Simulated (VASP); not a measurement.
A convergence study with VASP on MnCo (space group Pm-3m): one setting is varied, all else stays as given below, so the limit is that of these other settings. Each run relaxes cell and ions from the cell shown. The basis is that of the starting cell, so low cut-offs carry a Pulay error.

```xyz
2
Lattice="2.8536 0.0000 0.0000 0.0000 2.8536 0.0000 0.0000 0.0000 2.8536" Properties=species:S:1:pos:R:3 pbc="T T T"
Mn     0.0000     0.0000     0.0000
Co     1.4268     1.4268     1.4268
```

Calculation: PBEsol GGA, VASP's PBE PAW potentials (set 64) (plane waves; VASP). The tightest run used: 700 eV cut-off, 10×10×10 Γ-centred mesh, first-order Methfessel-Paxton smearing of 0.10 eV, potentials Mn_pv Co.

Other spin orders were not tried in this run. The moment is given per two-atom cell. At 250 eV the run lost its moment and ended non-magnetic, so that row is of another state and its differences from the others aren't those of the cut-off alone.

| setting | relaxed volume (Å³/atom) | E (eV/atom) | moment (μB) | plane waves |
|---|---|---|---|---|
| ENCUT = 250 | 10.068 | -8.4408 | 0.000 | 228 |
| ENCUT = 300 | 11.077 | -8.7042 | 4.010 | 292 |
| ENCUT = 350 | 11.049 | -8.7018 | 4.010 | 360 |

Problem. These are the cheaper rows. Estimate the results at ENCUT = 700, and how far the last row shown lies from them.

Solution. 
```tsv
quantity	tightest run	last row shown is off by
relaxed volume (Å³/atom)	11.093	-0.044
E (eV/atom)	-8.6929	-0.0089
moment (μB)	4.013	-0.004
```

The structure comes from a computed database's MnCo entry (Pm-3m); how it stands against other phases isn't given here.
